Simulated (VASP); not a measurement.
# From one sheet to two: 1T-HfS2 monolayer, part 2 of 9

Aim: relax 1T-HfS2 monolayer, place its levels against the vacuum, then find how two sheets stack and bind.

VASP 6.6.1, plane waves and PAW; the level of theory is named at each step.

So far: Set-up; Relaxing the monolayer.

### Step 2. Relaxing the monolayer (continued)

Level of this step: r2SCAN with rVV10; plane waves and PAW (Hf, S) (VASP).

Relaxation path:

| step | energy less that of the first step (eV) | largest force (eV/Å) | pressure (GPa) | volume (Å³) |
| --- | --- | --- | --- | --- |
| 1 | 0.0000 | 0.9469 | -1.44 | 252.44 |
| 2 | -0.0475 | 0.0273 | 0.72 | 239.86 |
| 3 | -0.0601 | 0.2958 | -0.01 | 243.67 |
| 4 | -0.0691 | 0.1956 | 0.00 | 245.40 |
| 5 | -0.0766 | 0.0273 | 0.02 | 249.38 |
| 6 | -0.0767 | 0.0115 | 0.02 | 249.11 |

| cell as run | before | after | change |
| --- | --- | --- | --- |
| a (Å) | 3.640 | 3.616 | -0.7 % |
| b (Å) | 3.640 | 3.616 | -0.7 % |

The atoms that moved most (Å, along periodic axes as changes of fractional coordinates times the final cell, across vacuum about the mean position):

| atom | dx | dy | dz | length |
| --- | --- | --- | --- | --- |
| S2 | 0.000 | 0.000 | 0.066 | 0.066 |
| S3 | 0.000 | 0.000 | -0.066 | 0.066 |

Final coordinates:

```cif
data_structure
_symmetry_space_group_name_H-M 'P 1'
_symmetry_Int_Tables_number 1
_cell_length_a 3.6159
_cell_length_b 3.6159
_cell_length_c 22.0000
_cell_angle_alpha 90.000
_cell_angle_beta 90.000
_cell_angle_gamma 120.000
_cell_volume 249.11
loop_
_atom_site_label
_atom_site_type_symbol
_atom_site_fract_x
_atom_site_fract_y
_atom_site_fract_z
_atom_site_occupancy
Hf1 Hf 0.00000 0.00000 0.50000 1
S2 S 0.33333 0.66667 0.43482 1
S3 S 0.66667 0.33333 0.56518 1
```

Numbers from this step:

```
electronic cycles              : 96
electrons                      : 16
free energy (TOTEN)            : -65.9903 eV
Fermi energy                   : -3.905 eV
metallic                       : no
dipole moment                  : 0, 0, 0 e·Å
gap on the k-mesh              : 1.591 eV
least direct gap on the k-mesh : 2.369 eV
```

The run ended after 6 ionic steps, 0.077 eV below its first step, once forces and stress met EDIFFG = -0.015.

### Step 3. A second relaxation

The plane waves were chosen for the start cell, so the relaxation is repeated from its end.

Contents of INCAR:

```
SYSTEM = HfS2
PREC = Normal
ENCUT = 350
EDIFF = 1E-06
NELM = 120
ISMEAR = 0
SIGMA = 0.03
LREAL = .FALSE.
ALGO = Normal
METAGGA = R2SCAN
LUSE_VDW = .TRUE.
IVDW_NL = 2
BPARAM = 11.95
CPARAM = 0.0093
LASPH = .TRUE.
NBANDS = 14
LORBIT = 11
LWAVE = .FALSE.
LCHARG = .FALSE.
KPAR = 4
IBRION = 2
NSW = 30
ISIF = 3
EDIFFG = -0.015
POTIM = 0.4
IDIPOL = 3
LDIPOL = .TRUE.
DIPOL = 0.5 0.5 0.5
LATTICE_CONSTRAINTS = .TRUE. .TRUE. .FALSE.
```

Contents of POSCAR:

```
HfS2
1.0
    3.6158916081      0.0000000000      0.0000000000
   -1.8079458040      3.1314539899      0.0000000000
    0.0000000000      0.0000000000     22.0000000000
Hf S
1 2
Direct
    0.0000000000      0.0000000000      0.5000000000
    0.3333333333      0.6666666667      0.4348239514
    0.6666666667      0.3333333333      0.5651760486
```

Contents of KPOINTS:

```
Automatic mesh
0
Gamma
12 12 1
0 0 0
```

The projector-augmented-wave data sets are Hf and S (PBE family, release 64).

Launch:

```
$ mpirun -np 4 vasp_std
```

What it wrote:

```text
[banner, memory and clock lines left out]
running    4 mpi-ranks, on    1 nodes
 distrk:  each k-point on    1 cores,    4 groups
 distr:  one band on    1 cores,    1 groups

 POSCAR found type information on POSCAR HfS
 POSCAR found :  2 types and       3 ions
 [... a notice as in an earlier step ...]

 [... a notice as in an earlier step ...]

 LDA part: xc-table for (None), standard interpolation
 POSCAR, INCAR and KPOINTS ok, starting setup
 FFT: planning ... GRIDC
 FFT: planning ... GRID_SOFT
 FFT: planning ... GRID
 WAVECAR not read
 entering main loop
       N       E                     dE             d eps       ncg     rms          rms(c)
Total rVV10 correction in eV:      0.5298908    21.8906531
Total rVV10 correction in eV:      0.5298908    21.8906531
Total rVV10 correction in eV:      0.5298908    21.8906531
Total rVV10 correction in eV:      0.5298908    21.8906531
DAV:   1     0.475556320159E+02    0.47556E+02   -0.40889E+03   532   0.588E+02
DAV:   2    -0.565295384415E+02   -0.10409E+03   -0.97163E+02   930   0.138E+02
DAV:   3    -0.690586237390E+02   -0.12529E+02   -0.12420E+02   706   0.579E+01
DAV:   4    -0.693438712094E+02   -0.28525E+00   -0.28406E+00   744   0.107E+01
DAV:   5    -0.693521055153E+02   -0.82343E-02   -0.82256E-02   730   0.177E+00    0.145E+01
Total rVV10 correction in eV:      0.5400433    21.8916434
Total rVV10 correction in eV:      0.5400433    21.8916434
Total rVV10 correction in eV:      0.5400433    21.8916434
Total rVV10 correction in eV:      0.5400433    21.8916434
DAV:   6    -0.660009708152E+02    0.33511E+01   -0.32205E+00   706   0.106E+01    0.101E+01
Total rVV10 correction in eV:      0.5418062    21.8916833
Total rVV10 correction in eV:      0.5418062    21.8916833
Total rVV10 correction in eV:      0.5418062    21.8916833
Total rVV10 correction in eV:      0.5418062    21.8916833
DAV:   7    -0.659742855341E+02    0.26685E-01   -0.51620E-01   780   0.444E+00    0.293E+00
Total rVV10 correction in eV:      0.5428612    21.8920273
Total rVV10 correction in eV:      0.5428612    21.8920273
Total rVV10 correction in eV:      0.5428612    21.8920273
Total rVV10 correction in eV:      0.5428612    21.8920273
DAV:   8    -0.659847024509E+02   -0.10417E-01   -0.55701E-02   712   0.141E+00    0.141E+00
Total rVV10 correction in eV:      0.5441977    21.8921321
Total rVV10 correction in eV:      0.5441977    21.8921321
Total rVV10 correction in eV:      0.5441977    21.8921321
Total rVV10 correction in eV:      0.5441977    21.8921321
DAV:   9    -0.659866169558E+02   -0.19145E-02   -0.35956E-03   822   0.405E-01    0.570E-01
Total rVV10 correction in eV:      0.5450910    21.8921367
Total rVV10 correction in eV:      0.5450910    21.8921367
Total rVV10 correction in eV:      0.5450910    21.8921367
Total rVV10 correction in eV:      0.5450910    21.8921367
DAV:  10    -0.659873511781E+02   -0.73422E-03   -0.53150E-04   744   0.163E-01    0.292E-01
Total rVV10 correction in eV:      0.5464042    21.8920938
Total rVV10 correction in eV:      0.5464042    21.8920938
Total rVV10 correction in eV:      0.5464042    21.8920938
Total rVV10 correction in eV:      0.5464042    21.8920938
DAV:  11    -0.659882615651E+02   -0.91039E-03   -0.63638E-04   676   0.165E-01    0.672E-02
Total rVV10 correction in eV:      0.5470333    21.8918992
Total rVV10 correction in eV:      0.5470333    21.8918992
Total rVV10 correction in eV:      0.5470333    21.8918992
Total rVV10 correction in eV:      0.5470333    21.8918992
DAV:  12    -0.659886949540E+02   -0.43339E-03   -0.14804E-04   706   0.697E-02    0.633E-02
Total rVV10 correction in eV:      0.5477850    21.8915797
Total rVV10 correction in eV:      0.5477850    21.8915797
Total rVV10 correction in eV:      0.5477850    21.8915797
Total rVV10 correction in eV:      0.5477850    21.8915797
DAV:  13    -0.659892170370E+02   -0.52208E-03   -0.20191E-04   634   0.827E-02    0.291E-02
Total rVV10 correction in eV:      0.5481193    21.8913594
Total rVV10 correction in eV:      0.5481193    21.8913594
Total rVV10 correction in eV:      0.5481193    21.8913594
Total rVV10 correction in eV:      0.5481193    21.8913594
DAV:  14    -0.659894806044E+02   -0.26357E-03   -0.37432E-05   658   0.364E-02    0.317E-02
Total rVV10 correction in eV:      0.5484055    21.8910177
Total rVV10 correction in eV:      0.5484055    21.8910177
Total rVV10 correction in eV:      0.5484055    21.8910177
Total rVV10 correction in eV:      0.5484055    21.8910177
DAV:  15    -0.659897563761E+02   -0.27577E-03   -0.51062E-05   610   0.435E-02    0.201E-02
Total rVV10 correction in eV:      0.5485558    21.8909095
Total rVV10 correction in eV:      0.5485558    21.8909095
Total rVV10 correction in eV:      0.5485558    21.8909095
Total rVV10 correction in eV:      0.5485558    21.8909095
DAV:  16    -0.659898387705E+02   -0.82394E-04   -0.20292E-05   670   0.236E-02    0.629E-03
Total rVV10 correction in eV:      0.5485843    21.8907068
Total rVV10 correction in eV:      0.5485843    21.8907068
Total rVV10 correction in eV:      0.5485843    21.8907068
Total rVV10 correction in eV:      0.5485843    21.8907068
DAV:  17    -0.659899897115E+02   -0.15094E-03   -0.29467E-05   646   0.261E-02    0.855E-03
Total rVV10 correction in eV:      0.5485674    21.8906762
Total rVV10 correction in eV:      0.5485674    21.8906762
Total rVV10 correction in eV:      0.5485674    21.8906762
Total rVV10 correction in eV:      0.5485674    21.8906762
DAV:  18    -0.659900152025E+02   -0.25491E-04   -0.14658E-06   656   0.882E-03    0.311E-03
Total rVV10 correction in eV:      0.5485637    21.8906617
Total rVV10 correction in eV:      0.5485637    21.8906617
Total rVV10 correction in eV:      0.5485637    21.8906617
Total rVV10 correction in eV:      0.5485637    21.8906617
DAV:  19    -0.659900250135E+02   -0.98110E-05   -0.36611E-07   586   0.566E-03    0.349E-03
Total rVV10 correction in eV:      0.5485598    21.8906534
Total rVV10 correction in eV:      0.5485598    21.8906534
Total rVV10 correction in eV:      0.5485598    21.8906534
Total rVV10 correction in eV:      0.5485598    21.8906534
DAV:  20    -0.659900300358E+02   -0.50223E-05   -0.83916E-07   538   0.750E-03    0.297E-04
Total rVV10 correction in eV:      0.5485591    21.8906536
Total rVV10 correction in eV:      0.5485591    21.8906536
Total rVV10 correction in eV:      0.5485591    21.8906536
Total rVV10 correction in eV:      0.5485591    21.8906536
DAV:  21    -0.659900302630E+02   -0.22722E-06   -0.10676E-07   578   0.296E-03
Total rVV10 correction in eV:      0.5485574    21.8906569
Total rVV10 correction in eV:      0.5485574    21.8906569
Total rVV10 correction in eV:      0.5485574    21.8906569
Total rVV10 correction in eV:      0.5485574    21.8906569
Total rVV10 correction in eV:      0.5485579    21.8906564
Total rVV10 correction in eV:      0.5485579    21.8906564
Total rVV10 correction in eV:      0.5485579    21.8906564
Total rVV10 correction in eV:      0.5485579    21.8906564
   1 F= -.65990030E+02 E0= -.65990030E+02  d E =-.659900E+02
 curvature:   0.00 expect dE= 0.000E+00 dE for cont linesearch  0.000E+00
 trial: gam= 0.00000 g(F)=  0.102E-04 g(S)=  0.407E-04 ort = 0.000E+00 (trialstep = 0.100E+01)
 search vector abs. value=  0.508E-04
 reached required accuracy - stopping structural energy minimisation
```

It took 77 s on 4 MPI ranks of Intel Xeon Platinum 8488C (Sapphire Rapids), shared host; peak memory 1.4 GiB; 5.1 min of CPU time.

OUTCAR, selected parts (step 3):

```text
  LATTYP: Found a hexagonal cell.
 ALAT       =     3.6158916081
 C/A-ratio  =     6.0842531758

The static configuration has the point symmetry D_3d.

 Found     19 irreducible k-points:

   ENCUT  =  350.0 eV  25.72 Ry    5.07 a.u.   5.52  5.52 33.56*2*pi/ulx,y,z

   NELECT =      16.0000    total number of electrons

 dipolmoment           0.000000      0.000000      0.000000 electrons x Angstroem

 E-fermi :  -3.9060

 k-point     1 :       0.0000    0.0000    0.0000
  band No.  band energies     occupation
    ...
      4      -6.8633      2.00000
      5      -6.8633      2.00000
      6      -4.9860      2.00000
      7      -4.0817      2.00000
      8      -4.0817      2.00000
      9      -1.7130      0.00000
     10      -1.7129      0.00000
     11      -0.8497      0.00000
     12       2.0629      0.00000
     13       2.0705      0.00000
    ...

 k-point     2 :       0.0833    0.0000    0.0000
  band No.  band energies     occupation
    ...
      4      -7.0399      2.00000
      5      -6.8208      2.00000
      6      -4.8104      2.00000
      7      -4.5851      2.00000
      8      -4.2821      2.00000
      9      -1.6745      0.00000
     10      -1.4524      0.00000
     11      -0.7092      0.00000
     12       1.6426      0.00000
     13       2.0059      0.00000
    ...

  Total        0.0397543      0.0397543      0.0129494      0.0000000      0.0000000     -0.0000000
  in kB        0.2556883      0.2556883      0.0832869      0.0000000      0.0000000     -0.0000000
  external PRESSURE =       0.1982212 kB  Pullay stress =       0.0000000 kB

  energy-cutoff  :      350.00
  volume of cell :      249.11
      direct lattice vectors                 reciprocal lattice vectors
     3.615891608  0.000000000  0.000000000     0.276556963  0.159670237  0.000000000
    -1.807945804  3.131453990  0.000000000     0.000000000  0.319340474  0.000000000
     0.000000000  0.000000000 22.000000000     0.000000000  0.000000000  0.045454545

 POSITION                                       TOTAL-FORCE (eV/Angst)
 -----------------------------------------------------------------------------------
      0.00000      0.00000     11.00000         0.000000      0.000000      0.000000
     -0.00000      2.08764      9.56613        -0.000000      0.000000     -0.011488
      1.80795      1.04382     12.43387         0.000000     -0.000000      0.011488
 -----------------------------------------------------------------------------------
    total drift:                                0.000000      0.000000     -0.000000

  FREE ENERGIE OF THE ION-ELECTRON SYSTEM (eV)
  ---------------------------------------------------
  free  energy   TOTEN  =       -65.9900302630 eV

  energy  without entropy=      -65.9900302630  energy(sigma->0) =      -65.99003026

 vacuum level on the upper side and lower side of the slab         2.676         2.676

 total charge
# of ion       s       p       d       tot
------------------------------------------
    1        0.453   0.677   1.922   3.051
    2        1.330   2.459   0.000   3.789
    3        1.330   2.459   0.000   3.789
--------------------------------------------------
tot          3.113   5.594   1.922  10.628

[... 4 parts as in an earlier step ...]

[... 7 further parts left out ...]
```

CONTCAR:

```
HfS2
   1.00000000000000
     3.6158916081000001    0.0000000000000000    0.0000000000000000
    -1.8079458040000000    3.1314539898999998    0.0000000000000000
     0.0000000000000000    0.0000000000000000   22.0000000000000000
  Hf              S
     1     2
Direct
     0.0000000000000000    0.0000000000000000    0.5000000000000000
     0.3333333332999970    0.6666666667000030    0.4348239513999985
     0.6666666667000030    0.3333333332999970    0.5651760486000015
```

Little changed from the start: no atom moved by 0.005 Å and no cell edge by 0.1 %.

This step gave:

```
electronic cycles   : 21
free energy (TOTEN) : -65.9900 eV
Fermi energy        : -3.906 eV
gap on the k-mesh   : 1.592 eV
```

The start already met the threshold, so nothing moved.

(Continued in part 3 of 9.)

[Lines on the potential files, build, host, timing and source positions are cut from VASP's logs without a mark.]

[Logs are printed without paths, hosts, clocks, repeated set-up lines and the standing remarks that a program may print on its own settings, such as how far it seeks lower states.]

[Hosts, paths, dates, database ids (printed as entryN), source tags and the programs' standing remarks are cut or masked in the printed files.]

[Runs that stopped without an error message from VASP are left out.]

[In band tables of VASP the shares of atoms and orbitals are scaled to a sum of 1 inside the atoms' spheres.]
